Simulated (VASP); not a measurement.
Computed with PBE GGA, VASP's PBE PAW potentials (set 64) (plane waves; VASP 6.6.1).

VASP ran on this input.

**POSCAR**
```
NbC
1.0
  0.0000000000   2.2292136227   2.2292136227
  2.2292136227   0.0000000000   2.2292136227
  2.2292136227   2.2292136227   0.0000000000
Nb C
1 1
direct
  0.0000000000   0.0000000000   0.0000000000
  0.5000000000   0.5000000000   0.5000000000
```

INCAR:
```
# general
SYSTEM  = NbC
PREC    = Accurate
ENCUT   = 620
LREAL   = .FALSE.
LASPH   = .TRUE.

# electronic loop
EDIFF   = 1E-6
NELM    = 100
ALGO    = Normal
LMAXMIX = 4

# smearing
ISMEAR  = 1
SIGMA   = 0.1

# functional
GGA     = PE

# ions
IBRION  = 2
NSW     = 40
ISIF    = 3
EDIFFG  = -0.02
PSTRESS = 50

# output
LWAVE   = .FALSE.
LCHARG  = .FALSE.
```

### KPOINTS
```
Regular mesh
0
Gamma
14 14 14
0 0 0
```

POTCAR, in this order: Nb_sv C (PBE.64 set). Program: vasp_std.

Output of the run:

**OSZICAR**
```
       N       E                     dE             d eps       ncg     rms          rms(c)
DAV:   1     0.171471151056E+03    0.17147E+03   -0.10243E+04  2496   0.164E+03
DAV:   2    -0.122899422327E+02   -0.18376E+03   -0.17640E+03  2764   0.533E+02
DAV:   3    -0.235743881162E+02   -0.11284E+02   -0.10569E+02  3684   0.105E+02
DAV:   4    -0.242687617756E+02   -0.69437E+00   -0.68614E+00  3692   0.256E+01
DAV:   5    -0.243013922328E+02   -0.32630E-01   -0.32562E-01  3920   0.479E+00    0.132E+01
DAV:   6    -0.206654397077E+02    0.36360E+01   -0.19130E+01  3848   0.389E+01    0.391E+00
DAV:   7    -0.205446691260E+02    0.12077E+00   -0.73876E-01  3556   0.941E+00    0.235E+00
DAV:   8    -0.205435084457E+02    0.11607E-02   -0.11557E-01  3336   0.374E+00    0.646E-01
DAV:   9    -0.205408268475E+02    0.26816E-02   -0.23540E-02  3452   0.118E+00    0.308E-01
DAV:  10    -0.205411565896E+02   -0.32974E-03   -0.14249E-03  3664   0.490E-01    0.123E-01
DAV:  11    -0.205410603402E+02    0.96249E-04   -0.62776E-04  3044   0.190E-01    0.251E-02
DAV:  12    -0.205410603158E+02    0.24366E-07   -0.38780E-05  3652   0.907E-02    0.724E-03
DAV:  13    -0.205410599308E+02    0.38504E-06   -0.12415E-06  2292   0.105E-02
   1 F= -.19849636E+02 E0= -.19849347E+02  d E =-.198496E+02
```

### OUTCAR
```
------------------------ aborting loop because EDIFF is reached ----------------------------------------
  FORCE on cell =-STRESS in cart. coord.  units (eV):
  Direction    XX          YY          ZZ          XY          YZ          ZX
  --------------------------------------------------------------------------------------
  Total        0.6734034      0.6734034      0.6734034      0.0000000      0.0000000      0.0000000
  in kB       48.6968430     48.6968430     48.6968430      0.0000000      0.0000000      0.0000000
  external PRESSURE =      -1.3031570 kB  Pullay stress =      50.0000000 kB
  volume of cell :       22.16
      direct lattice vectors                 reciprocal lattice vectors
     0.000000000  2.229213623  2.229213623    -0.224294341  0.224294341  0.224294341
     2.229213623  0.000000000  2.229213623     0.224294341 -0.224294341  0.224294341
     2.229213623  2.229213623  0.000000000     0.224294341  0.224294341 -0.224294341
  FREE ENERGIE OF THE ION-ELECTRON SYSTEM (eV)
  ---------------------------------------------------
  free  energy   TOTEN  =       -20.5410599308 eV

  energy  without entropy=      -20.5401919541  energy(sigma->0) =      -20.54077061
  enthalpy is  TOTEN    =       -19.8496358791 eV   P V=        0.6914240516

 reached required accuracy - stopping structural energy minimisation
```
(Selected blocks of OUTCAR.)

### OUTCAR
```
 val. band max:       12.6707684020   @ k =   0.1429   0.0714   0.0000

 cond. band min:      12.7846007901   @ k =   0.0714   0.0000   0.0000


 Fermi energy:        12.7752076445

 k-point     1 :       0.0000    0.0000    0.0000
  band No.  band energies     occupation
      1     -43.0515      2.00000
      2     -18.7527      2.00000
      3     -18.7527      2.00000
      4     -18.7527      2.00000
      5      -0.8067      2.00000
      6      11.3721      2.00000
      7      11.3721      2.00000
      8      11.3721      2.00000
      9      12.4529      2.00005
     10      12.4529      2.00005
     11      12.4529      2.00005
     12      13.0539     -0.00058

 k-point     2 :       0.0714    0.0000    0.0000
  band No.  band energies     occupation
      1     -43.0461      2.00000
      2     -18.7984      2.00000
      3     -18.7569      2.00000
      4     -18.7569      2.00000
      5      -0.6757      2.00000
      6      10.7878      2.00000
      7      11.1102      2.00000
      8      11.1102      2.00000
      9      11.8517      2.00000
     10      11.8517      2.00000
     11      12.7846      0.84179
     12      14.1759     -0.00000

 k-point     3 :       0.1429    0.0000    0.0000
  band No.  band energies     occupation
      1     -43.0309      2.00000
      2     -18.9247      2.00000
      3     -18.7687      2.00000
      4     -18.7687      2.00000
      5      -0.2982      2.00000
      6       9.7266      2.00000
      7      10.1497      2.00000
      8      10.1497      2.00000
      9      12.0629      2.00000
     10      12.0629      2.00000
     11      13.2120     -0.00000
     12      15.6826      0.00000

 k-point     4 :       0.2143    0.0000    0.0000
  band No.  band energies     occupation
      1     -43.0088      2.00000
      2     -19.1027      2.00000
      3     -18.7857      2.00000
      4     -18.7857      2.00000
      5       0.2825      2.00000
      6       8.5672      2.00000
...
```

The compound is NbC in the rock salt structure. It was relaxed first under an external pressure of 5 GPa. The electron count is odd and the run is not spin-polarised, which forces a metal.
